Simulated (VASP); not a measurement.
Method: PBE GGA, VASP's PBE PAW potentials (set 64) (plane waves; VASP).

A VASP calculation is set up with these files.

### POSCAR
```
KNbO3
1
    3.9311580000     0.0000000000     0.0000000000
    0.0000000000     3.9311580000     0.0000000000
    0.0000000000     0.0000000000     3.9311580000
K Nb O
1 1 3
Direct
  0.0000000000   0.0000000000   0.0000000000
  0.5000000000   0.5000000000   0.5000000000
  0.5000000000   0.0000000000   0.5000000000
  0.0000000000   0.5000000000   0.5000000000
  0.5000000000   0.5000000000   0.0000000000
```

File KPOINTS:
```
Automatic mesh
0
Gamma
1 1 1
0 0 0
```

**INCAR**
```
SYSTEM = KNbO3
PREC = Accurate
ENCUT = 400
EDIFF = 1E-6
NELM = 100
ALGO = Normal
LREAL = .FALSE.
LASPH = .TRUE.
ISMEAR = -1
SIGMA = 0.05
GGA = PE
LMAXMIX = 4
LWAVE = .FALSE.
LCHARG = .FALSE.
ISIF = 2
```

POTCAR, in this order: K_sv Nb_sv O (PBE.64 set). Program: vasp_std.

The run wrote:

OSZICAR:
```
       N       E                     dE             d eps       ncg     rms          rms(c)
DAV:   1     0.383984553367E+03    0.38398E+03   -0.21073E+04    48   0.143E+03
DAV:   2    -0.594215773947E+01   -0.38993E+03   -0.38040E+03    56   0.497E+02
DAV:   3    -0.359972696147E+02   -0.30055E+02   -0.29963E+02    80   0.123E+02
DAV:   4    -0.366236321838E+02   -0.62636E+00   -0.62628E+00    64   0.187E+01
DAV:   5    -0.366460460693E+02   -0.22414E-01   -0.22414E-01    72   0.274E+00    0.233E+01
DAV:   6    -0.171973114120E+02    0.19449E+02   -0.69908E+01    56   0.583E+01    0.119E+01
DAV:   7    -0.180094453772E+02   -0.81213E+00   -0.32004E+00    64   0.128E+01    0.898E+00
DAV:   8    -0.169853689965E+02    0.10241E+01   -0.74148E-01    64   0.679E+00    0.497E+00
DAV:   9    -0.169729567428E+02    0.12412E-01   -0.20494E-01    64   0.358E+00    0.244E+00
DAV:  10    -0.170041686803E+02   -0.31212E-01   -0.32834E-02    64   0.171E+00    0.347E+00
DAV:  11    -0.170129701801E+02   -0.88015E-02   -0.33307E-02    64   0.152E+00    0.550E+00
DAV:  12    -0.170091870161E+02    0.37832E-02   -0.39275E-02    64   0.166E+00    0.362E+00
DAV:  13    -0.169690795175E+02    0.40107E-01   -0.53007E-03    64   0.757E-01    0.129E+00
DAV:  14    -0.169652333179E+02    0.38462E-02   -0.10615E-03    72   0.228E-01    0.164E-01
DAV:  15    -0.169656700146E+02   -0.43670E-03   -0.93259E-05    72   0.861E-02    0.397E-01
DAV:  16    -0.169653188845E+02    0.35113E-03   -0.78078E-05    64   0.746E-02    0.346E-02
DAV:  17    -0.169653349362E+02   -0.16052E-04   -0.95280E-06    88   0.288E-02    0.520E-02
DAV:  18    -0.169653385103E+02   -0.35741E-05   -0.15896E-07    48   0.362E-03    0.654E-02
DAV:  19    -0.169653292560E+02    0.92543E-05   -0.21038E-06    48   0.134E-02    0.116E-02
DAV:  20    -0.169653295000E+02   -0.24404E-06   -0.20623E-07    48   0.495E-03
   1 F= -.16965329E+02 E0= -.16819811E+02  d E =-.291037E+00
```

File OUTCAR:
```
------------------------ aborting loop because EDIFF is reached ----------------------------------------
  FORCE on cell =-STRESS in cart. coord.  units (eV):
  Direction    XX          YY          ZZ          XY          YZ          ZX
  --------------------------------------------------------------------------------------
  Total       23.4876118     23.4876118     23.4876118      0.0000000      0.0000000      0.0000000
  in kB      619.4238810    619.4238810    619.4238810      0.0000000      0.0000000      0.0000000
  external PRESSURE =     619.4238810 kB  Pullay stress =       0.0000000 kB
  volume of cell :       60.75
      direct lattice vectors                 reciprocal lattice vectors
     3.931158000  0.000000000  0.000000000     0.254377972  0.000000000  0.000000000
     0.000000000  3.931158000  0.000000000     0.000000000  0.254377972  0.000000000
     0.000000000  0.000000000  3.931158000     0.000000000  0.000000000  0.254377972
 POSITION                                       TOTAL-FORCE (eV/Angst)
 -----------------------------------------------------------------------------------
      0.00000      0.00000      0.00000         0.000000      0.000000      0.000000
      1.96558      1.96558      1.96558         0.000000      0.000000      0.000000
      1.96558      0.00000      1.96558         0.000000      0.000000      0.000000
      0.00000      1.96558      1.96558         0.000000      0.000000      0.000000
      1.96558      1.96558      0.00000         0.000000      0.000000      0.000000
 -----------------------------------------------------------------------------------
    total drift:                                0.000000      0.000000      0.000000
  FREE ENERGIE OF THE ION-ELECTRON SYSTEM (eV)
  ---------------------------------------------------
  free  energy   TOTEN  =       -16.9653295000 eV

  energy  without entropy=      -16.6742921833  energy(sigma->0) =      -16.81981084
```
(Selected blocks of OUTCAR.)

### OUTCAR
```
 val. band max:        4.0955701250   @ k =   0.0000   0.0000   0.0000

 cond. band min:       4.2412171939   @ k =   0.0000   0.0000   0.0000


 Fermi energy:         4.1684024340

 k-point     1 :       0.0000    0.0000    0.0000
  band No.  band energies     occupation
      1     -52.8815      2.00000
      2     -28.8417      2.00000
      3     -28.8417      2.00000
      4     -28.8417      2.00000
      5     -23.3018      2.00000
      6     -12.6591      2.00000
      7     -12.2343      2.00000
      8     -12.2343      2.00000
      9      -6.8591      2.00000
     10      -6.8591      2.00000
     11      -6.8591      2.00000
     12       2.2527      2.00000
     13       2.2527      2.00000
     14       2.2527      2.00000
     15       3.6752      1.99990
     16       3.6752      1.99990
     17       3.6752      1.99990
     18       4.0956      1.62204
     19       4.0956      1.62204
     20       4.0956      1.62204
     21       4.2412      0.37807
     22       4.2412      0.37806
     23       4.2412      0.37806
     24       8.4927      0.00000
```

At this cut-off the stress carries a Pulay error, which pulls relaxed volumes low.

The structure is a typed KNbO3 crystal (Pm-3m). The cell was not relaxed at this level. The k-mesh is coarse (spacing up to 1.60 per Å, 2π included), so the numbers may not be converged in it. The run is one of a series of settings (KPOINTS 1×1×1 Γ-centred mesh against the base run), some of them coarse on purpose.
